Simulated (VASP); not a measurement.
Here is the system:

```xyz
8
Lattice="5.0933 0.0000 0.0000 0.0000 5.0933 0.0000 0.0000 0.0000 5.0933" Properties=species:S:1:pos:R:3 pbc="T T T"
Nb     0.0000     2.5467     3.8200
Nb     0.0000     2.5467     1.2733
Nb     3.8200     0.0000     2.5467
Nb     1.2733     0.0000     2.5467
Nb     2.5467     3.8200     0.0000
Nb     2.5467     1.2733     0.0000
Si     2.5467     2.5467     2.5467
Si     0.0000     0.0000     0.0000
```

These are r2SCAN meta-GGA, VASP's PBE PAW potentials (set 64) (plane waves; VASP 6.6.1) values and carry that method's errors. Settings: 400 eV cut-off, 7×7×7 Γ-centred mesh, tetrahedra with Blöchl corrections, potentials Nb_sv Si.

### Question
Predict the energy per atom (σ→0), band gap (over mesh and band path) with the smallest direct gap where there is one.

### Answer

```json
{
 "band gap (over mesh and band path)": "none (metal, semimetal or under 0.01 eV)",
 "energy per atom (σ→0)": "-21.232 eV/atom"
}
```

Total energies compare only between runs with the same potentials, cut-off and functional.

The structure comes from a computed database's Nb3Si entry (Pm-3n); how it stands against other phases isn't given here. It was relaxed first.
